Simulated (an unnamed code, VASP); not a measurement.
## B7Sb2P5H6 (h-BP hexagonal flake, H-capped, Sb on P sites): VASP beside the unnamed code

Wanted: the spread between two codes on one cell, functional and k mesh. The cell is taken from a series of runs on this material, whose earlier steps may have relaxed, scaled, displaced or heated it; both programs get it as it stands.

Program: the unnamed code. Level of theory: plane waves, with VASP 6.6.1 beside it; PBE. Results are calculated unless marked as measured.

### Step 1. The starting structure

The cell holds 60 atoms: 15 P, 21 B, 6 Sb and 18 H. Its edges and angles: a = 27.436 Å, b = 25.300 Å, c = 10.000 Å, α = 90.0°, β = 90.0°, γ = 90.0°. It derives from BP (h-BP). H-BP (a = 3.21 A), rectangular cell with x along the armchair direction; hexagon of inner radius 7.5 A, edges capped with H, 6 of 21 P replaced by Sb at random; (so at first; earlier steps may have moved the atoms), displaced by a Gaussian of 0.02 A. Vacuum lies along a, b and c.

### Step 2. VASP: single point, PBE

With cell and atoms fixed, the geometry can't cause a difference; cores, projectors, grids and the points listed under the comparison can.

Lines of VASP's logs that name or quote its potential files are left out.

Input file INCAR:

```
SYSTEM = B7Sb2P5H6
PREC = Accurate
ENCUT = 420
EDIFF = 1E-06
NELM = 200
ISMEAR = -1
SIGMA = 0.05
LREAL = Auto
ALGO = Normal
GGA = PE
NBANDS = 136
ISPIN = 2
MAGMOM = 0 0 0 0 0 0 0 0 0 0 0 0 0 0 0 -0 -0 -0 -0 -0 -0 -0 -0 -0 -0 -0 -0 -0 -0 -0 -0 -0 -0 -0 -0 -0 0 0 0 0 0 0 -0 0 -0 0 0 0 0 -0 0 -0 0 -0 -0 0 0 0 0 -0
LORBIT = 11
LWAVE = .FALSE.
LCHARG = .FALSE.
ISIF = 2
LASPH = .TRUE.
GGA_COMPAT = .FALSE.
NCORE = 2
```

Input file POSCAR:

```
B7Sb2P5H6
1.0
   27.4363500000      0.0000000000      0.0000000000
    0.0000000000     25.2995100000      0.0000000000
    0.0000000000      0.0000000000     10.0000000000
P B Sb H
15 21 6 18
Direct
    0.2601800000      0.4359000000      0.5002000000
    0.2598300000      0.5650900000      0.5007000000
    0.4607900000      0.4358900000      0.5001500000
    0.3607600000      0.5007900000      0.5007700000
    0.4623900000      0.5624200000      0.5001800000
    0.3604700000      0.6269600000      0.5009900000
    0.4618200000      0.6916900000      0.4975200000
    0.3597300000      0.7542800000      0.5014000000
    0.5631000000      0.2466600000      0.5036900000
    0.6643600000      0.3096500000      0.5011700000
    0.5624700000      0.3727100000      0.4997100000
    0.6643400000      0.4377400000      0.5005200000
    0.6647500000      0.5642000000      0.5012500000
    0.6636300000      0.6908000000      0.5020000000
    0.7664200000      0.4999600000      0.5016400000
    0.2241200000      0.5000800000      0.4998200000
    0.3268300000      0.3110200000      0.4995800000
    0.4284900000      0.2467000000      0.5000400000
    0.3274800000      0.4343800000      0.4989100000
    0.4283500000      0.3735000000      0.5035000000
    0.3272600000      0.5638000000      0.5007100000
    0.4280300000      0.5007700000      0.5017900000
    0.3270600000      0.6898300000      0.5042500000
    0.4290200000      0.6250900000      0.5028400000
    0.4276800000      0.7542000000      0.4987900000
    0.5286400000      0.3098900000      0.4975900000
    0.6317200000      0.2456900000      0.4996800000
    0.5296700000      0.4363900000      0.4993200000
    0.6308500000      0.3719100000      0.4983500000
    0.5313800000      0.5634400000      0.4976500000
    0.6310700000      0.5001800000      0.5008500000
    0.5288400000      0.6910200000      0.4997100000
    0.6328200000      0.6249600000      0.4955700000
    0.6309300000      0.7533400000      0.4999700000
    0.7316900000      0.4370300000      0.5022300000
    0.7323800000      0.5630900000      0.4983500000
    0.3603500000      0.2452400000      0.4995500000
    0.4624500000      0.3090500000      0.5024600000
    0.3608000000      0.3745400000      0.5020300000
    0.5628200000      0.4995800000      0.4997300000
    0.5635000000      0.6288800000      0.5007900000
    0.5625400000      0.7550100000      0.5032900000
    0.2329300000      0.3859500000      0.4987500000
    0.1819700000      0.4997900000      0.5002600000
    0.2329600000      0.6132000000      0.5001300000
    0.2841000000      0.3109300000      0.4986400000
    0.3339800000      0.1964100000      0.4984000000
    0.4502600000      0.2042000000      0.5044600000
    0.2841100000      0.6890300000      0.4974700000
    0.3344800000      0.8010800000      0.4961700000
    0.4509400000      0.7952500000      0.4955200000
    0.5373500000      0.1971600000      0.4998500000
    0.6546400000      0.2050900000      0.5001800000
    0.7164000000      0.3088600000      0.5017300000
    0.7173200000      0.6906700000      0.4994000000
    0.5380300000      0.8035600000      0.5020800000
    0.6526100000      0.7942400000      0.5002100000
    0.7535900000      0.3964100000      0.4997300000
    0.7529600000      0.6048600000      0.4980400000
    0.8172600000      0.5001100000      0.5024900000
```

Input file KPOINTS:

```
Automatic mesh
0
Gamma
1 1 1
0 0 0
```

PAW data sets: P, B, Sb and H (PBE family, release 64).

The run is started by

```bash
$ mpirun -np 8 vasp_gam
```

Numbers of over 12 decimals in the logs are rounded to 6 here.

Log:

```text
[banner, memory and clock lines left out]
running    8 mpi-ranks, on    1 nodes
[...]
LDA part: xc-table for (Slater+PW92), standard interpolation
 POSCAR, INCAR and KPOINTS ok, starting setup
[...]
entering main loop
       N       E                     dE             d eps       ncg     rms          rms(c)
DAV:   1     0.158090371791E+04    0.15809E+04   -0.47960E+04   608   0.774E+02
DAV:   2     0.790617763023E+02   -0.15018E+04   -0.14128E+04   880   0.158E+02
DAV:   3    -0.291549914181E+03   -0.37061E+03   -0.36848E+03   696   0.920E+01
DAV:   4    -0.311827575707E+03   -0.20278E+02   -0.20127E+02   656   0.270E+01
[...]
DAV:  28    -0.276568624315E+03   -0.77409E-05   -0.47905E-08   424   0.506E-04    0.343E-04
DAV:  29    -0.276568630692E+03   -0.63768E-05   -0.11498E-07   448   0.542E-04    0.461E-04
DAV:  30    -0.276568631586E+03   -0.89359E-06    0.10052E-08   456   0.245E-04
   1 F= -.27656863E+03 E0= -.27656863E+03  d E =-.798724E-06  mag=    -0.0000
```

Parts of OUTCAR (step 2):

```text
  FREE ENERGIE OF THE ION-ELECTRON SYSTEM (eV)
  ---------------------------------------------------
  free  energy   TOTEN  =      -276.5686315858 eV

  energy  without entropy=     -276.5686307870  energy(sigma->0) =     -276.56863119

 magnetization (x)
# of ion       s       p       d       tot
------------------------------------------
    1       -0.000  -0.000   0.000  -0.000
    2       -0.000  -0.000   0.000  -0.000
    3       -0.000  -0.000   0.000  -0.000
    4       -0.000  -0.000   0.000  -0.000
    5       -0.000  -0.000   0.000  -0.000
    6        0.000   0.000   0.000   0.000
    7        0.000   0.000   0.000   0.000
    8       -0.000   0.000   0.000   0.000
    9       -0.000  -0.000   0.000  -0.000
   10       -0.000   0.000   0.000   0.000
   11        0.000  -0.000   0.000  -0.000
   12        0.000   0.000   0.000   0.000
   13       -0.000  -0.000   0.000  -0.000
[...]
--------------------------------------------------
tot         -0.000   0.000   0.000   0.000

[... 2 further parts left out ...]
[key lines of the parts left out:]
E-fermi :  -3.1990
```

### Step 3. The unnamed code: single point, PBE

The unnamed code runs on its default PAW (the set named soft_2) files.

The same cell, functional, mesh and smearing now go to the unnamed code, which takes its cutoff from its data sets.

Input file input.yaml:

```yaml
crystal:
  lattice:
    - [27.43635, 0.0, 0.0]
    - [0.0, 25.29951, 0.0]
    - [0.0, 0.0, 10.0]
  atoms:
    - { symbol: P, position: [0.26018, 0.4359, 0.5002] }
    - { symbol: B, position: [0.22412, 0.50008, 0.49982] }
    - { symbol: P, position: [0.25983, 0.56509, 0.5007] }
    - { symbol: B, position: [0.32683, 0.31102, 0.49958] }
    - { symbol: Sb, position: [0.36035, 0.24524, 0.49955], spin: 0.6 }
    - { symbol: B, position: [0.42849, 0.2467, 0.50004] }
    - { symbol: Sb, position: [0.46245, 0.30905, 0.50246] }
    - { symbol: B, position: [0.32748, 0.43438, 0.49891] }
    - { symbol: Sb, position: [0.3608, 0.37454, 0.50203] }
    - { symbol: B, position: [0.42835, 0.3735, 0.5035] }
    - { symbol: P, position: [0.46079, 0.43589, 0.50015] }
    - { symbol: B, position: [0.32726, 0.5638, 0.50071] }
    - { symbol: P, position: [0.36076, 0.50079, 0.50077] }
    - { symbol: B, position: [0.42803, 0.50077, 0.50179] }
    - { symbol: P, position: [0.46239, 0.56242, 0.50018] }
    - { symbol: B, position: [0.32706, 0.68983, 0.50425] }
    - { symbol: P, position: [0.36047, 0.62696, 0.50099] }
    - { symbol: B, position: [0.42902, 0.62509, 0.50284] }
    - { symbol: P, position: [0.46182, 0.69169, 0.49752] }
    - { symbol: P, position: [0.35973, 0.75428, 0.5014] }
    - { symbol: B, position: [0.42768, 0.7542, 0.49879] }
    - { symbol: B, position: [0.52864, 0.30989, 0.49759] }
    - { symbol: P, position: [0.5631, 0.24666, 0.50369] }
    - { symbol: B, position: [0.63172, 0.24569, 0.49968] }
    - { symbol: P, position: [0.66436, 0.30965, 0.50117] }
    - { symbol: B, position: [0.52967, 0.43639, 0.49932] }
    - { symbol: P, position: [0.56247, 0.37271, 0.49971] }
    - { symbol: B, position: [0.63085, 0.37191, 0.49835] }
    - { symbol: P, position: [0.66434, 0.43774, 0.50052] }
    - { symbol: B, position: [0.53138, 0.56344, 0.49765] }
    - { symbol: Sb, position: [0.56282, 0.49958, 0.49973] }
    - { symbol: B, position: [0.63107, 0.50018, 0.50085] }
    - { symbol: P, position: [0.66475, 0.5642, 0.50125] }
    - { symbol: B, position: [0.52884, 0.69102, 0.49971] }
    - { symbol: Sb, position: [0.5635, 0.62888, 0.50079] }
    - { symbol: B, position: [0.63282, 0.62496, 0.49557] }
    - { symbol: P, position: [0.66363, 0.6908, 0.502] }
    - { symbol: Sb, position: [0.56254, 0.75501, 0.50329], spin: 0.6 }
    - { symbol: B, position: [0.63093, 0.75334, 0.49997] }
    - { symbol: B, position: [0.73169, 0.43703, 0.50223] }
    - { symbol: B, position: [0.73238, 0.56309, 0.49835] }
    - { symbol: P, position: [0.76642, 0.49996, 0.50164] }
    - { symbol: H, position: [0.23293, 0.38595, 0.49875] }
    - { symbol: H, position: [0.18197, 0.49979, 0.50026] }
    - { symbol: H, position: [0.23296, 0.6132, 0.50013] }
    - { symbol: H, position: [0.2841, 0.31093, 0.49864] }
    - { symbol: H, position: [0.33398, 0.19641, 0.4984] }
    - { symbol: H, position: [0.45026, 0.2042, 0.50446] }
    - { symbol: H, position: [0.28411, 0.68903, 0.49747] }
    - { symbol: H, position: [0.33448, 0.80108, 0.49617] }
    - { symbol: H, position: [0.45094, 0.79525, 0.49552] }
    - { symbol: H, position: [0.53735, 0.19716, 0.49985] }
    - { symbol: H, position: [0.65464, 0.20509, 0.50018] }
    - { symbol: H, position: [0.7164, 0.30886, 0.50173] }
    - { symbol: H, position: [0.71732, 0.69067, 0.4994] }
    - { symbol: H, position: [0.53803, 0.80356, 0.50208] }
    - { symbol: H, position: [0.65261, 0.79424, 0.50021] }
    - { symbol: H, position: [0.75359, 0.39641, 0.49973] }
    - { symbol: H, position: [0.75296, 0.60486, 0.49804] }
    - { symbol: H, position: [0.81726, 0.50011, 0.50249] }
magnetization:
  spin_polarized: true
kpoints:
  mp_grid: { grid: [1, 1, 1] }
hamiltonian:
  xc: pbe
scf:
  occupations: { method: fermi_dirac, width: 0.05 }
  lower_state_search: "off"
output:
  forces: true
  populations: true
  dos:
    method: { smearing: { sigma: 0.1 } }
    de: 0.1
    projected:
      site_lists:
        B: [B]
        H: [H]
        P: [P]
        Sb: [Sb]
        sheet: [0, 1, 2, 3, 4, 5, 6, 7, 8, 9, 10, 11, 12, 13, 14, 15, 16, 17, 18, 19, 20, 21, 22, 23, 24, 25, 26, 27, 28, 29, 30, 31, 32, 33, 34, 35, 36, 37, 38, 39, 40, 41]
        hydrogen: [42, 43, 44, 45, 46, 47, 48, 49, 50, 51, 52, 53, 54, 55, 56, 57, 58, 59]
  eigenvalues: true
```

The run is started by

```bash
$ dft run input.yaml --threads 4 --pin off --max-ram 8192MiB --backend cpu --events-out ev --progress --plain --runs-dir out
```

Log:

```text
Engine: dft, aarch64-unknown-linux-gnu
Pseudopotentials: kind: paw
Pseudopotential: P, paw, valence charge 5, recommended cutoff 420 eV (normal), P.paw
Pseudopotential: B, paw, valence charge 3, recommended cutoff 420 eV (normal), B.paw
Pseudopotential: Sb, paw, valence charge 15, recommended cutoff 420 eV (normal), Sb.paw
Pseudopotential: H, paw, valence charge 1, recommended cutoff 420 eV (normal), H.paw
Functional definition: PBE
  parameter kappa = 0.804
  parameter beta = 0.066725
  exchange = pbe_x(kappa = kappa, mu = beta*pi^2/3)
  correlation = pbe_c(beta = beta)
Crystal: 60 atoms, lattice volume = 6941.262 Å³
Basis set: ecut = 420 eV, 135723 PW (Γ), exchange–correlation on 384×360×144 points (8 copies of the dense FFT grid, shifted against one another)
Bands: 184, of which v1, the nominal top of the filled ones, is band 123 counted from 1 (122 counted from 0)
Symmetry: 1 space group operations
Space group: P1 (ITA 1), of the structure as read, at distance tolerance 1.9e-4 Å
Magnetic group: BNS 1.1 (UNI 1), of the structure as read, at distance tolerance 1.9e-4 Å
k-points: 1
Non-local potential: P, projectors of the file, l = 0: 2, l = 1: 2, l = 2: 2
Non-local potential: B, projectors of the file, l = 0: 2, l = 1: 2, l = 2: 1
Non-local potential: Sb, projectors of the file, l = 0: 2, l = 1: 2, l = 2: 2, l = 3: 2
Non-local potential: H, projectors of the file, l = 0: 2, l = 1: 1
PAW form: soft (Blöchl's): semilocal exchange-correlation on the pseudo side does not see the compensation charge
PAW one-centre angular grid: P, 110 points (default); XC on 64 Gauss nodes
PAW one-centre angular grid: B, 110 points (default); XC on 64 Gauss nodes
PAW one-centre angular grid: Sb, 590 points (default); XC on 64 Gauss nodes
PAW one-centre angular grid: H, 110 points (default); XC on 64 Gauss nodes
Initial density: superposition of atomic densities (neutral atoms: chi_scale 0, normalization atom)
Starting moments: Σ|m| = 1.2 μB on 2 of 60 sites
Initial wavefunctions: pseudopotential atomic-orbital guess
Functional: x = pbe(κ = 0.804, μ = 0.219515), c = pbe(β = 0.066725)
SCF iter   1: F=—  HF=-53807.360595 eV  |F-HF|=—  |Δ(HF+E_count)|=         —  Δρ=1.69e-2 (↑1.69e-2 ↓1.69e-2)  dr2=1.11e2  dr2_m=5.53e-1  M=0.000 μB ∫|m|=0.114 μB  β_m=0.30  ethr=3.10e-3  ⟨swp⟩=7.0  Hψ=1890  notcnv=0  defer=72
preconditioner: auto → Resta (q_TF=auto, 1.564 Å⁻¹)  ε∞=1.3  [insulator: Δε(μ)=1.252 eV  Ē_g=10.345 eV  σ=0.050 eV  W_gap=1.00  n_scr=464 (ndim 8)  ℏωp=5.9 eV  f_vac=0.783  D(μ)=0.00/eV (n_scr^D=0)  ε∞_Penn≈1.3  vacuum switching on, ρ_ref=7.8e-3 e/Å³]
spin=Collinear: Resta preconditioning applied to the charge; magnetization (m = ρ↑ − ρ↓) channel mixes plain (no charge-response kernel on spin).
SCF iter   2: F=—  HF=-53779.165773 eV  |F-HF|=—  |Δ(HF+E_count)|=    2.82e1  Δρ=8.76e-3 (↑8.64e-3 ↓8.76e-3)  dr2=1.96e1  dr2_m=2.75e-1  M=0.000 μB ∫|m|=0.094 μB  β_m=0.30  ethr=3.10e-3  ⟨swp⟩=4.0  Hψ=728  notcnv=0  defer=104
SCF iter   3: F=—  HF=-53773.821047 eV  |F-HF|=—  |Δ(HF+E_count)|=    5.34e0  Δρ=4.66e-3 (↑4.56e-3 ↓4.66e-3)  dr2=4.41e0  dr2_m=1.37e-1  M=0.000 μB ∫|m|=0.073 μB  β_m=0.30  ethr=3.10e-3  ⟨swp⟩=5.0  Hψ=914  notcnv=0  defer=104
SCF iter   4: F=—  HF=-53772.692187 eV  |F-HF|=—  |Δ(HF+E_count)|=    1.13e0  Δρ=2.05e-3 (↑2.02e-3 ↓2.05e-3)  dr2=6.87e-1  dr2_m=6.79e-2  M=0.000 μB ∫|m|=0.056 μB  β_m=0.30  ethr=1.79e-3  ⟨swp⟩=3.0  Hψ=396  notcnv=0  defer=104
SCF iter   5: F=—  HF=-53772.603874 eV  |F-HF|=—  |Δ(HF+E_count)|=   8.83e-2  Δρ=9.88e-4 (↑9.88e-4 ↓9.49e-4)  dr2=9.10e-2  dr2_m=3.38e-2  M=0.000 μB ∫|m|=0.045 μB  β_m=0.30  ethr=2.79e-4  ⟨swp⟩=3.0  Hψ=568  notcnv=0  defer=104
SCF iter   6: F=—  HF=-53772.603867 eV  |F-HF|=—  |Δ(HF+E_count)|=   6.99e-6  Δρ=6.06e-4 (↑6.06e-4 ↓5.94e-4)  dr2=2.05e-2  dr2_m=1.68e-2  M=0.000 μB ∫|m|=0.037 μB  β_m=0.30  ethr=3.70e-5  ⟨swp⟩=3.0  Hψ=496  notcnv=0  defer=104
Mixer restart at iter 6: flushing history
spin-set hold released at iteration 6 (site moments contracting): the magnetisation degrees of freedom join the quasi-Newton model from the next iteration; the mixer history was flushed
SCF iter   7: F=—  HF=-53772.604907 eV  |F-HF|=—  |Δ(HF+E_count)|=   1.04e-3  Δρ=4.22e-4 (↑4.22e-4 ↓4.21e-4)  dr2=8.49e-3  dr2_m=8.36e-3  M=0.000 μB ∫|m|=0.031 μB  β_m=0.56  ethr=8.35e-6  ⟨swp⟩=2.0  Hψ=318  notcnv=0  defer=104
SCF iter   8: F=—  HF=-53772.614377 eV  |F-HF|=—  |Δ(HF+E_count)|=   9.47e-3  Δρ=1.58e-4 (↑1.46e-4 ↓1.58e-4)  dr2=4.08e-2  dr2_m=4.11e-4  M=-0.000 μB ∫|m|=0.016 μB  β_m=0.42  ethr=3.45e-6  ⟨swp⟩=2.0  Hψ=470  notcnv=0  defer=104
SCF iter   9: F=—  HF=-53772.607829 eV  |F-HF|=—  |Δ(HF+E_count)|=   6.55e-3  Δρ=2.47e-5 (↑2.47e-5 ↓2.40e-5)  dr2=1.48e-4  dr2_m=1.21e-5  M=-0.000 μB ∫|m|=0.012 μB  β_m=0.51  ethr=3.45e-6  ⟨swp⟩=3.0  Hψ=422  notcnv=0  defer=104
[...]
atom   4  B     -5.60335526    -2.00653673    -0.07291089
  atom   5  Sb    -0.38001659     1.24293739     0.02933276
  atom   6  B      2.25161789    -7.67356171     0.06620399
  atom   7  Sb    -1.69761522     1.17453518     0.22792487
  atom   8  B     -5.95214566    10.54996001    -0.10590169
  atom   9  Sb     1.81486609    -3.74412944     0.20333755
  atom  10  B      3.70304468     4.89684995     0.01492850
  atom  11  P      1.03700869     0.63372561     0.02865808
  atom  12  B     -0.70562346     0.32333237     0.00937668
  atom  13  P     -0.85248043    -0.82690371    -0.01328435
  atom  14  B      0.11641014    -0.73038828    -0.04203650
  atom  15  P      0.94335580     0.34834599    -0.00444572
  atom  16  B      0.19855382     0.75127344    -0.21338722
  atom  17  P      1.04431824     0.41853633     0.08616712
  atom  18  B     -0.48456799     1.31257190    -0.12056950
  atom  19  P     -1.09079228    -1.14021453     0.09400696
  atom  20  P      1.21263482    -1.86132323     0.08045537
  atom  21  B     -0.31267001     0.70936120    -0.03653683
  atom  22  B      9.13481778    -0.67862096    -0.06966299
  atom  23  P      1.18599733     0.29017759    -0.06754004
  atom  24  B     -0.40483821    -0.23019873     0.04222797
  atom  25  P     -0.32779219    -0.66893492    -0.01631676
  atom  26  B     -4.58075890    -6.64670724    -0.00171719
  atom  27  P      0.65680108    -0.43822306    -0.05755965
[...]
atom  53  H     -0.16326306     0.13613513    -0.00231419
  atom  54  H     -0.42939177     0.08631163    -0.02162384
  atom  55  H     -1.11718234     0.10918968     0.00161633
  atom  56  H     -3.81865612     7.14086984    -0.07258489
  atom  57  H      0.26817541    -0.06721024     0.00414684
  atom  58  H      0.04227291    -0.15905616     0.04452535
  atom  59  H      0.09476358    -0.07000457    -0.02832424
  atom  60  H      0.32232502    -0.02702886    -0.01304629
  max |Σ_I F_I| component: 6.00e-6 eV/Å
--- Band table (eV) ---
  k-point 0 ↑: bands = [... 119 lower, -4.4654, -4.0010, -3.8098, -3.8061, -2.2317, -2.1370, -2.0817, -1.8033, ... 57 higher]
  k-point 0 ↓: bands = [... 119 lower, -4.4654, -4.0010, -3.8097, -3.8061, -2.2317, -2.1370, -2.0817, -1.8033, ... 57 higher]
--- Löwdin populations: 60 sites ---
  site symbol       q [e]    m [muB]
     0      P      4.5124     0.0000
     1      B      3.4232    -0.0000
     2      P      4.5237     0.0000
     3      B      3.8994    -0.0000
     4     Sb     13.9203     0.0000
     5      B      3.9292    -0.0000
     6     Sb     13.6944     0.0000
     7      B      3.7884    -0.0000
     8     Sb     13.6778     0.0000
     9      B      4.0085    -0.0000
    10      P      4.3039     0.0000
    11      B      3.5723    -0.0000
    12      P      4.3346     0.0000
    13      B      3.6146    -0.0000
    14      P      4.3167     0.0000
    15      B      3.4717    -0.0000
    16      P      4.3526     0.0000
    17      B      3.5670    -0.0000
    18      P      4.3534     0.0000
    19      P      4.4972     0.0000
    20      B      3.4832    -0.0000
    21      B      3.7899    -0.0000
    22      P      4.5078     0.0000
    23      B      3.4561    -0.0000
[...]
52      H      0.8986     0.0000
    53      H      0.9421    -0.0000
    54      H      0.9618    -0.0000
    55      H      1.0695     0.0000
    56      H      0.8866     0.0000
    57      H      0.9162     0.0000
    58      H      0.9170     0.0000
    59      H      0.9436    -0.0000
  spilling = 0.011311 (of n_electrons = 246.000000)
```

The job ended after 2.9 min (4 threads of Arm Neoverse V2, shared host; peak memory 6.3 GiB).

### Step 4. Comparison

Known differences besides the potentials themselves: the data sets hold 246 valence electrons in the unnamed code (on its default PAW (the set named soft_2) files) and 186 in VASP. Total energies have different zeros and are not compared.

Forces on 7 of the 60 atoms, those with the largest forces and the largest differences (eV/Å; atoms numbered as in POSCAR):

```tsv
atom	unnamed code x, y, z	VASP x, y, z
B18	2.252, -7.674, 0.066	2.338, -7.961, 0.064
B19	-5.952, 10.550, -0.106	-6.225, 10.995, -0.114
B26	9.135, -0.679, -0.070	9.574, -0.672, -0.079
B28	-4.581, -6.647, -0.002	-4.768, -6.983, -0.002
B30	-7.738, 1.238, -0.079	-8.073, 1.291, -0.087
B32	-6.886, 1.588, -0.123	-7.240, 1.648, -0.128
H56	-3.819, 7.141, -0.073	-4.034, 7.538, -0.075
```

The forces differ by 104 meV/Å r.m.s., which is 4.6 % of the r.m.s. force of 2.259 eV/Å (both taken over all components). Where the cell holds vacuum, a pressure given here is an average over it and none of the material.

### Step 5. Summary of results

| Property | Result |
| --- | --- |
| r.m.s. force difference (single point, PBE) | 4.6 % of the r.m.s. force |

**Reading.** The r.m.s. force difference is 4.6 % of the r.m.s. force (single point, PBE), beyond the 3 % picked in this series as the mark of a large difference. The data sets hold unlike numbers of valence electrons (246 in the unnamed code and 186 in VASP), so part of the differences may come from the potentials. What causes the difference of the single point, PBE pair stays open here. How closely two codes agree says nothing of how well the functional describes the real material.

[Lines on the potential files, build, host, timing and source positions are cut from VASP's logs without a mark.]

[Logs are printed without paths, hosts, clocks, repeated set-up lines and the standing remarks that a program may print on its own settings, such as how far it seeks lower states.]

[Hosts, paths, dates, database ids (printed as entryN), source tags and the programs' standing remarks are cut or masked in the printed files.]

[VASP runs that did not converge can be left out without a line of their own.]
